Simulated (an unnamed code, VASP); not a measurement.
# Cross-check of SnTeSe between VASP and the unnamed code, part 2 of 2

Wanted: the spread between two codes on one cell, functional and k mesh. The cell is taken from a series of runs on this material, whose earlier steps may have relaxed, scaled, displaced or heated it; both programs get it as it stands.

VASP 6.6.1 and the unnamed code.

So far: Set-up; the unnamed code: zone-centre phonons, PBE.

## Step 3: VASP: zone-centre phonons, PBE

Level of this step: PBE; plane waves and PAW (Sn_d, Se, Te) (VASP).

The same cell, functional, mesh and smearing now go to VASP, with its own data sets.

Lines of VASP's logs that name or quote its potential files are left out.

Input file INCAR:

```
SYSTEM = SnTeSe
PREC = Accurate
ENCUT = 500
EDIFF = 1E-08
NELM = 120
ISMEAR = 1
SIGMA = 0.2
LREAL = .FALSE.
ALGO = Normal
GGA = PE
NBANDS = 19
LORBIT = 11
LWAVE = .FALSE.
LCHARG = .FALSE.
ISIF = 2
IBRION = 8
LASPH = .TRUE.
GGA_COMPAT = .FALSE.
NELMDL = -8
KPAR = 2
```

Input file POSCAR:

```
SnTeSe
1.0
    3.9926122787      0.0000000000      0.0000000000
   -1.9963061393      3.4922806974      0.0000000000
    0.0000000000      0.0000000000     30.0000000000
Sn Se Te
1 1 1
Direct
    0.9993439799      0.9986879598      0.3352225151
    0.3328787788      0.6657575577      0.3871064372
    0.6677772412      0.3355544825      0.2743377142
```

Input file KPOINTS:

```
Automatic mesh
0
Gamma
12 12 1
0 0 0
```

Potentials, in the order of the species: Sn_d, Se and Te (PBE family, release 64).

Started as:

```sh
mpirun -np 2 vasp_std
```

Numbers of over 12 decimals in the logs are rounded to 6 here.

What it wrote:

```text
[banner, memory and clock lines left out]
running    2 mpi-ranks, on    1 nodes
 distrk:  each k-point on    1 cores,    2 groups
 distr:  one band on    1 cores,    1 groups

 POSCAR found type information on POSCAR SnSeTe
 POSCAR found :  3 types and       3 ions
 LDA part: xc-table for (Slater+PW92), standard interpolation
 POSCAR, INCAR and KPOINTS ok, starting setup
 FFT: planning ... GRIDC
 FFT: planning ... GRID_SOFT
 FFT: planning ... GRID
 WAVECAR not read
 entering main loop
       N       E                     dE             d eps       ncg     rms          rms(c)
DAV:   1     0.164013372042E+03    0.16401E+03   -0.99121E+03  1978   0.962E+02
DAV:   2     0.696991608440E+01   -0.15704E+03   -0.15371E+03  2183   0.209E+02
DAV:   3    -0.106854416273E+02   -0.17655E+02   -0.17549E+02  2134   0.804E+01
DAV:   4    -0.111905713307E+02   -0.50513E+00   -0.50419E+00  2300   0.164E+01
DAV:   5    -0.112023617478E+02   -0.11790E-01   -0.11790E-01  2445   0.229E+00
DAV:   6    -0.112024877484E+02   -0.12600E-03   -0.12600E-03  2356   0.217E-01
DAV:   7    -0.112024928620E+02   -0.51136E-05   -0.51136E-05  2495   0.385E-02
DAV:   8    -0.112024929448E+02   -0.82744E-07   -0.82664E-07  2386   0.487E-03    0.568E+00
DAV:   9    -0.110207783803E+02    0.18171E+00   -0.58599E-01  2144   0.624E+00    0.347E+00
DAV:  10    -0.110166373494E+02    0.41410E-02   -0.27456E-01  1801   0.317E+00    0.807E-01
DAV:  11    -0.110106742799E+02    0.59631E-02   -0.58480E-02  2048   0.139E+00    0.301E-01
DAV:  12    -0.110099532589E+02    0.72102E-03   -0.44355E-03  1998   0.525E-01    0.207E-01
DAV:  13    -0.110099716678E+02   -0.18409E-04   -0.14724E-03  2038   0.190E-01    0.770E-02
DAV:  14    -0.110099538879E+02    0.17780E-04   -0.46076E-04  2048   0.103E-01    0.291E-02
[...]
DAV:  23    -0.110101722419E+02   -0.19398E-05   -0.19354E-08  1843   0.756E-04    0.437E-04
DAV:  24    -0.110101740879E+02   -0.18460E-05   -0.52334E-08  1702   0.602E-04    0.174E-04
DAV:  25    -0.110101747755E+02   -0.68762E-06   -0.32293E-09  1784   0.238E-04    0.190E-04
DAV:  26    -0.110101753954E+02   -0.61983E-06   -0.56015E-09  1457   0.201E-04    0.666E-05
DAV:  27    -0.110101755899E+02   -0.19455E-06    0.11059E-10  1835   0.111E-04    0.530E-05
DAV:  28    -0.110101756978E+02   -0.10782E-06    0.48875E-10  1548   0.833E-05    0.104E-05
DAV:  29    -0.110101757308E+02   -0.33090E-07    0.10856E-09  1818   0.471E-05    0.138E-05
DAV:  30    -0.110101757375E+02   -0.66052E-08    0.12850E-09  1532   0.182E-05
   1 F= -.11010176E+02 E0= -.11009766E+02  d E =-.122929E-02
 Linear response reoptimize wavefunctions to high precision
DAV:   1    -0.110101757429E+02   -0.54047E-08    0.12752E-09  1560   0.189E-05
DAV:   2    -0.110101757428E+02    0.41837E-10    0.12994E-09  1388   0.649E-06
DAV:   3    -0.110101757428E+02   -0.21828E-10    0.12905E-09  1129   0.308E-06
 Linear response DOF=           9
 Linear response progress:
  Degree of freedom:   1/  9
       N       E                     dE             d eps       ncg     rms          rms(c)
RMM:   1    -0.209874185251E+00   -0.20987E+00    0.62376E-01  3327   0.126E+01
RMM:   2    -0.215335483716E+00   -0.54613E-02   -0.14402E-02  5095   0.867E-01    0.774E-02
RMM:   3    -0.215248311612E+00    0.87172E-04   -0.12258E-03  5566   0.241E-01    0.405E-02
RMM:   4    -0.215034436544E+00    0.21388E-03   -0.12223E-04  5731   0.772E-02    0.199E-02
RMM:   5    -0.214918057558E+00    0.11638E-03   -0.21010E-05  5516   0.325E-02    0.509E-03
RMM:   6    -0.214917900500E+00    0.15706E-06   -0.30863E-06  6227   0.124E-02    0.268E-03
RMM:   7    -0.214926104833E+00   -0.82043E-05   -0.42088E-07  6028   0.485E-03    0.256E-04
RMM:   8    -0.214925951785E+00    0.15305E-06   -0.17794E-07  6334   0.194E-03    0.269E-04
RMM:   9    -0.214927522307E+00   -0.15705E-05   -0.28453E-08  6071   0.861E-04    0.411E-05
RMM:  10    -0.214927565120E+00   -0.42814E-07   -0.37380E-08  6550   0.391E-04    0.181E-05
RMM:  11    -0.214927504771E+00    0.60350E-07   -0.27188E-08  6363   0.189E-04    0.121E-05
RMM:  12    -0.214927484729E+00    0.20042E-07   -0.16223E-08  6342   0.979E-05    0.524E-06
RMM:  13    -0.214927453330E+00    0.31399E-07   -0.13396E-08  6337   0.537E-05    0.231E-06
[...]
RMM:  12    -0.237461379017E+00   -0.89625E-06   -0.86561E-08  3335   0.425E-04    0.127E-04
RMM:  13    -0.237460359757E+00    0.10193E-05   -0.17240E-08  3411   0.270E-04    0.304E-05
RMM:  14    -0.237460350666E+00    0.90916E-08    0.30558E-08  3608   0.140E-04    0.238E-05
 first order change of Fermi-energy   0.12398E+01
 force on displaced ion       1 direction 3 :   0.000   0.078 -10.392
 Linear response progress:
  Degree of freedom:   4/  9
       N       E                     dE             d eps       ncg     rms          rms(c)
RMM:   1    -0.803547862085E-01   -0.80355E-01    0.82539E-02  6432   0.136E+00
RMM:   2    -0.796198247420E-01    0.73496E-03   -0.26945E-03  4767   0.265E-01    0.838E-02
RMM:   3    -0.798073672857E-01   -0.18754E-03   -0.18449E-04  5367   0.768E-02    0.441E-02
RMM:   4    -0.800792534157E-01   -0.27189E-03   -0.54225E-05  5446   0.425E-02    0.713E-03
RMM:   5    -0.801024581279E-01   -0.23205E-04   -0.47979E-06  5891   0.131E-02    0.349E-03
[...]
Degree of freedom:   6/  9
       N       E                     dE             d eps       ncg     rms          rms(c)
RMM:   1    -0.111695890500E+00   -0.11170E+00    0.83177E-02  3687   0.141E+00
RMM:   2    -0.110189357871E+00    0.15065E-02   -0.25450E-03  2955   0.243E-01    0.801E-02
RMM:   3    -0.109963611631E+00    0.22575E-03   -0.24173E-04  3168   0.820E-02    0.419E-02
RMM:   4    -0.109922031119E+00    0.41581E-04   -0.58547E-05  2984   0.392E-02    0.255E-02
RMM:   5    -0.109899308430E+00    0.22723E-04   -0.32760E-05  3174   0.314E-02    0.871E-03
RMM:   6    -0.109894961864E+00    0.43466E-05   -0.25855E-06  3327   0.101E-02    0.382E-03
RMM:   7    -0.109894025720E+00    0.93614E-06   -0.45860E-07  3173   0.369E-03    0.918E-04
RMM:   8    -0.109896178715E+00   -0.21530E-05   -0.30169E-08  3081   0.145E-03    0.371E-04
RMM:   9    -0.109897799923E+00   -0.16212E-05    0.60857E-09  3300   0.813E-04    0.172E-04
RMM:  10    -0.109899416073E+00   -0.16162E-05    0.28423E-08  3182   0.625E-04    0.847E-05
RMM:  11    -0.109900816059E+00   -0.14000E-05    0.13105E-08  3157   0.436E-04    0.569E-05
RMM:  12    -0.109901570427E+00   -0.75437E-06    0.12093E-07  3327   0.278E-04    0.274E-05
RMM:  13    -0.109901531446E+00    0.38982E-07    0.23892E-09  3501   0.106E-04    0.166E-05
RMM:  14    -0.109901553719E+00   -0.22273E-07   -0.16190E-07  3244   0.918E-05    0.883E-06
RMM:  15    -0.109901564601E+00   -0.10882E-07   -0.22806E-08  3267   0.428E-05    0.564E-06
RMM:  16    -0.109901584806E+00   -0.20205E-07    0.13102E-08  3367   0.460E-05    0.334E-06
RMM:  17    -0.109901578618E+00    0.61878E-08    0.28240E-08  3496   0.164E-05    0.175E-06
 first order change of Fermi-energy  -0.25835E+00
 force on displaced ion       2 direction 3 :   0.000   0.082  -7.261
 Linear response progress:
  Degree of freedom:   7/  9
       N       E                     dE             d eps       ncg     rms          rms(c)
RMM:   1    -0.436806083557E-01   -0.43681E-01    0.31150E-02  6332   0.883E-01
RMM:   2    -0.434625191562E-01    0.21809E-03   -0.20157E-03  4987   0.234E-01    0.595E-02
RMM:   3    -0.435838379492E-01   -0.12132E-03   -0.13986E-04  5481   0.693E-02    0.407E-02
RMM:   4    -0.437046033191E-01   -0.12077E-03   -0.18472E-05  5576   0.272E-02    0.137E-02
RMM:   5    -0.437625506175E-01   -0.57947E-04   -0.24075E-06  5707   0.106E-02    0.283E-03
RMM:   6    -0.437632649344E-01   -0.71432E-06   -0.83119E-08  5632   0.380E-03    0.469E-04
RMM:   7    -0.437647843199E-01   -0.15194E-05    0.78869E-08  5853   0.103E-03    0.224E-04
RMM:   8    -0.437653757049E-01   -0.59138E-06    0.62660E-08  5703   0.365E-04    0.492E-05
RMM:   9    -0.437654416885E-01   -0.65984E-07    0.86056E-08  6334   0.118E-04    0.233E-05
RMM:  10    -0.437654113412E-01    0.30347E-07   -0.10413E-08  5810   0.400E-05    0.891E-06
RMM:  11    -0.437654162290E-01   -0.48879E-08   -0.43525E-08  5655   0.171E-05    0.298E-06
 first order change of Fermi-energy  -0.65754E-05
 force on displaced ion       3 direction 1 :  -1.753   0.001  -0.001
 Linear response progress:
  Degree of freedom:   8/  9
       N       E                     dE             d eps       ncg     rms          rms(c)
RMM:   1    -0.438767074521E-01   -0.43877E-01    0.32018E-02  3668   0.889E-01
RMM:   2    -0.436482235893E-01    0.22848E-03   -0.20347E-03  2906   0.233E-01    0.609E-02
RMM:   3    -0.437641807912E-01   -0.11596E-03   -0.13500E-04  3192   0.688E-02    0.408E-02
RMM:   4    -0.438921895279E-01   -0.12801E-03   -0.19594E-05  3221   0.281E-02    0.121E-02
RMM:   5    -0.439411667079E-01   -0.48977E-04   -0.20642E-06  3393   0.985E-03    0.300E-03
RMM:   6    -0.439419767185E-01   -0.81001E-06   -0.16774E-07  3269   0.352E-03    0.544E-04
RMM:   7    -0.439433388908E-01   -0.13622E-05   -0.40312E-08  3397   0.979E-04    0.296E-04
RMM:   8    -0.439440192938E-01   -0.68040E-06    0.77017E-08  3306   0.356E-04    0.113E-04
RMM:   9    -0.439443729824E-01   -0.35369E-06    0.17259E-07  3319   0.182E-04    0.239E-05
RMM:  10    -0.439443330703E-01    0.39912E-07    0.95563E-08  3440   0.607E-05    0.998E-06
RMM:  11    -0.439443459445E-01   -0.12874E-07   -0.99997E-08  3335   0.299E-05    0.468E-06
RMM:  12    -0.439443737079E-01   -0.27763E-07    0.22120E-08  3592   0.105E-05    0.205E-06
RMM:  13    -0.439443778278E-01   -0.41199E-08    0.15326E-08  3117   0.503E-06    0.110E-06
 first order change of Fermi-energy   0.43035E-01
 force on displaced ion       3 direction 2 :  -0.000  -1.886  -0.023
 Linear response progress:
  Degree of freedom:   9/  9
       N       E                     dE             d eps       ncg     rms          rms(c)
RMM:   1    -0.754695609837E-01   -0.75470E-01    0.45701E-02  3705   0.998E-01
RMM:   2    -0.748624125519E-01    0.60715E-03   -0.21242E-03  3111   0.221E-01    0.893E-02
RMM:   3    -0.747145421889E-01    0.14787E-03   -0.19845E-04  3030   0.745E-02    0.592E-02
RMM:   4    -0.747749226470E-01   -0.60380E-04   -0.48579E-05  2977   0.348E-02    0.332E-02
RMM:   5    -0.747598203688E-01    0.15102E-04   -0.12682E-05  3171   0.204E-02    0.111E-02
RMM:   6    -0.747587157979E-01    0.11046E-05   -0.11004E-06  3069   0.688E-03    0.723E-03
RMM:   7    -0.747577443742E-01    0.97142E-06   -0.43391E-07  3177   0.407E-03    0.150E-03
RMM:   8    -0.747587359418E-01   -0.99157E-06    0.18334E-09  3342   0.117E-03    0.476E-04
RMM:   9    -0.747611116454E-01   -0.23757E-05    0.56143E-08  3272   0.806E-04    0.295E-04
RMM:  10    -0.747619985887E-01   -0.88694E-06    0.11295E-07  3472   0.321E-04    0.153E-04
RMM:  11    -0.747634528030E-01   -0.14542E-05   -0.14292E-07  3189   0.470E-04    0.110E-04
RMM:  12    -0.747634548338E-01   -0.20308E-08   -0.15835E-07  3383   0.141E-04    0.423E-05
RMM:  13    -0.747638229577E-01   -0.36812E-06    0.29284E-09  3350   0.185E-04    0.211E-05
RMM:  14    -0.747638376423E-01   -0.14685E-07    0.11743E-07  3279   0.698E-05    0.192E-05
RMM:  15    -0.747638172388E-01    0.20403E-07   -0.10762E-07  3343   0.814E-05    0.165E-05
RMM:  16    -0.747638406369E-01   -0.23398E-07    0.94833E-08  3253   0.271E-05    0.811E-06
RMM:  17    -0.747638638848E-01   -0.23248E-07   -0.61857E-10  3296   0.346E-05    0.309E-06
RMM:  18    -0.747638759937E-01   -0.12109E-07    0.31035E-08  3238   0.126E-05    0.168E-06
RMM:  19    -0.747638783543E-01   -0.23607E-08    0.17604E-09  3006   0.117E-05    0.231E-06
 first order change of Fermi-energy  -0.98150E+00
 force on displaced ion       3 direction 3 :  -0.000  -0.024  -5.140
 Linear response finished
```

Hardware: 2 MPI ranks of AMD EPYC 9R14 (Zen 4), shared host.

OUTCAR, selected parts (step 3):

```text
ion  position               nearest neighbor table
   1  0.999  0.999  0.335-   2 2.79   2 2.79   2 2.80   3 2.95   3 2.95   3 2.95
   2  0.333  0.666  0.387-   1 2.79   1 2.79   1 2.80
   3  0.668  0.336  0.274-   1 2.95   1 2.95   1 2.95

  LATTYP: Found a base centered orthorhombic cell.
 ALAT       =     3.9926122787
 B/A-ratio  =     1.7493713156
 C/A-ratio  =     7.5138776084

 Subroutine GETGRP returns: Found  2 space group operations
 (whereof  2 operations were pure point group operations)

The static configuration has the point symmetry C_1h.

 Found     43 irreducible k-points:

   k-points           NKPTS =     43   k-points in BZ     NKDIM =     43   number of bands    NBANDS=     19

   dimension x,y,z NGX =    30 NGY =   30 NGZ =  224
   dimension x,y,z NGXF=    60 NGYF=   60 NGZF=  448

   ENCUT  =  500.0 eV  36.75 Ry    6.06 a.u.   7.28  7.33 54.70*2*pi/ulx,y,z

   NELECT =      26.0000    total number of electrons

 k-points in reciprocal lattice and weights: Automatic mesh
   0.00000000  0.00000000  0.00000000       0.007
   0.08333333 -0.00000000  0.00000000       0.028
   0.16666667 -0.00000000  0.00000000       0.028
   0.25000000 -0.00000000  0.00000000       0.028
   0.33333333 -0.00000000  0.00000000       0.028
   0.41666667 -0.00000000  0.00000000       0.028
   0.50000000 -0.00000000  0.00000000       0.014
   0.00000000  0.08333333  0.00000000       0.014
   0.08333333  0.08333333  0.00000000       0.028
[...]
0.16666667  0.41666667  0.00000000       0.014
   0.00000000  0.50000000  0.00000000       0.007

 average (electrostatic) potential at core
       1-110.3253       2 -61.1216       3 -97.0058

  Total       -0.1610898     -0.3031014      0.0288630     -0.0000000     -0.0009398     -0.0000000
  in kB       -0.6170086     -1.1609433      0.1105515     -0.0000000     -0.0035995     -0.0000000
  external PRESSURE =      -0.5558001 kB  Pullay stress =       0.0000000 kB

  energy-cutoff  :      500.00
  volume of cell :      418.30
      direct lattice vectors                 reciprocal lattice vectors
     3.992612279  0.000000000  0.000000000     0.250462587  0.143172913  0.000000000
    -1.996306139  3.492280697  0.000000000     0.000000000  0.286345826  0.000000000
     0.000000000  0.000000000 30.000000000     0.000000000  0.000000000  0.033333333

 POSITION                                       TOTAL-FORCE (eV/Angst)
 -----------------------------------------------------------------------------------
      1.99631      3.48770     10.05668        -0.000000     -0.000131     -0.007208
     -0.00000      2.32501     11.61319        -0.000000     -0.000296      0.015965
      1.99631      1.17185      8.23013         0.000000      0.000426     -0.008757
 -----------------------------------------------------------------------------------
    total drift:                                0.000000     -0.000353     -0.000602

 Eigenvectors and eigenvalues of the dynamical matrix
 ----------------------------------------------------

   1 f  =    6.189927 THz    38.892457 2PiTHz  206.473734 cm-1    25.599469 meV
             X         Y         Z           dx          dy          dz
      1.996306  3.487699 10.056675     0.000000    0.009287   -0.711794
     -0.000000  2.325012 11.613193    -0.000000   -0.013252    0.686899
      1.996306  1.171850  8.230131     0.000000    0.001493    0.145791

   2 f  =    3.925076 THz    24.661982 2PiTHz  130.926455 cm-1    16.232804 meV
             X         Y         Z           dx          dy          dz
      1.996306  3.487699 10.056675     0.000000    0.007038    0.358603
     -0.000000  2.325012 11.613193    -0.000000   -0.001888    0.533980
      1.996306  1.171850  8.230131    -0.000000   -0.005609   -0.765627

   3 f  =    3.434168 THz    21.577516 2PiTHz  114.551524 cm-1    14.202573 meV
             X         Y         Z           dx          dy          dz
      1.996306  3.487699 10.056675    -0.720861   -0.000000   -0.000000
     -0.000000  2.325012 11.613193     0.670661    0.000000    0.000000
      1.996306  1.171850  8.230131     0.174852    0.000000   -0.000000

   4 f  =    3.341505 THz    20.995292 2PiTHz  111.460593 cm-1    13.819346 meV
             X         Y         Z           dx          dy          dz
      1.996306  3.487699 10.056675    -0.000000    0.731593    0.007925
     -0.000000  2.325012 11.613193     0.000000   -0.651734   -0.014533
      1.996306  1.171850  8.230131     0.000000   -0.199323    0.003368

   5 f  =    2.355940 THz    14.802809 2PiTHz   78.585704 cm-1     9.743381 meV
             X         Y         Z           dx          dy          dz
      1.996306  3.487699 10.056675     0.000000    0.308861   -0.005840
     -0.000000  2.325012 11.613193     0.000000    0.577694    0.001451
      1.996306  1.171850  8.230131    -0.000000   -0.755520    0.005227

   6 f  =    2.271818 THz    14.274251 2PiTHz   75.779680 cm-1     9.395479 meV
             X         Y         Z           dx          dy          dz
      1.996306  3.487699 10.056675    -0.332344    0.000000   -0.000000
     -0.000000  2.325012 11.613193    -0.555871    0.000000    0.000000
      1.996306  1.171850  8.230131     0.761941   -0.000000    0.000000

   7 f/i=    0.002221 THz     0.013957 2PiTHz    0.074096 cm-1     0.009187 meV
             X         Y         Z           dx          dy          dz
      1.996306  3.487699 10.056675    -0.000000   -0.018319    0.603589
     -0.000000  2.325012 11.613193    -0.000000   -0.015292    0.492542
      1.996306  1.171850  8.230131    -0.000000   -0.018569    0.626233

   8 f/i=    0.014132 THz     0.088794 2PiTHz    0.471392 cm-1     0.058445 meV
             X         Y         Z           dx          dy          dz
      1.996306  3.487699 10.056675     0.000000   -0.607376   -0.018356
     -0.000000  2.325012 11.613193     0.000000   -0.491019   -0.014933
      1.996306  1.171850  8.230131     0.000000   -0.623764   -0.018815

   9 f/i=    0.016410 THz     0.103105 2PiTHz    0.547365 cm-1     0.067865 meV
             X         Y         Z           dx          dy          dz
      1.996306  3.487699 10.056675     0.608200    0.000000    0.000000
     -0.000000  2.325012 11.613193     0.491143    0.000000    0.000000
      1.996306  1.171850  8.230131     0.623596    0.000000    0.000000

 ELASTIC MODULI CONTR FROM IONIC RELAXATION (kBar)
 Direction    XX          YY          ZZ          XY          YZ          ZX
 --------------------------------------------------------------------------------
 XX         -47.6603    -25.7171    -71.8899     -0.0000     10.3847      0.0000
 YY         -25.7171    -44.6927    -70.7622     -0.0000     -8.5987     -0.0000
 ZZ         -71.8899    -70.7622   -153.0223     -0.0000      0.3671      0.0000
 XY          -0.0000     -0.0000     -0.0000     -2.6863     -0.0000      3.8507
 YZ          10.3847     -8.5987      0.3671     -0.0000    -23.0183     -0.0000
 ZX           0.0000     -0.0000      0.0000      3.8507     -0.0000    -62.2902
 --------------------------------------------------------------------------------
```

Energies printed during the response cycles are not total energies of the cell.

## Step 4: Differences

Known differences besides the potentials themselves: the unnamed code cuts the interaction across the vacuum, VASP repeats the sheet without a dipole correction; the data sets hold 46 valence electrons in the unnamed code (on its PAW soft_1 files) and 26 in VASP; the cutoff is 420 eV in the unnamed code and 500 eV in VASP. Total energies have different zeros and are not compared.

The two programs side by side:

```csv
quantity,unnamed code,VASP,difference
optical mode 1 (cm⁻¹),75.6,75.8,-0.18 %
optical mode 2 (cm⁻¹),78.6,78.6,+0.01 %
optical mode 3 (cm⁻¹),111.9,111.5,+0.38 %
optical mode 4 (cm⁻¹),114.9,114.6,+0.27 %
optical mode 5 (cm⁻¹),130.6,130.9,-0.27 %
optical mode 6 (cm⁻¹),206.1,206.5,-0.20 %
```

Modes are paired by rising frequency, not by their patterns, so a pair may set unlike modes beside each other; they are those without the splitting of longitudinal modes. Where the cell holds vacuum, a pressure given here is an average over it and none of the material.

## Step 5: Summary of results

```json
{
  "r.m.s. difference of the optical zone-centre modes, each program's sorted by frequency (zone-centre phonons, PBE)": "0.31 cm⁻¹"
}
```

In words: The r.m.s. difference of the optical zone-centre modes, each program's sorted by frequency is 0.31 cm⁻¹ (zone-centre phonons, PBE). The data sets hold unlike numbers of valence electrons (46 in the unnamed code and 26 in VASP), so part of the differences may come from the potentials. Such differences can come from data sets, numerical settings and the points named under the comparisons, not from the functional's error against experiment.

[Lines on the potential files, build, host, timing and source positions are cut from VASP's logs without a mark.]

[Logs are printed without paths, hosts, clocks, repeated set-up lines and the standing remarks that a program may print on its own settings, such as how far it seeks lower states.]

[Hosts, paths, dates, database ids (printed as entryN), source tags and the programs' standing remarks are cut or masked in the printed files.]

[VASP runs that did not converge can be left out without a line of their own.]
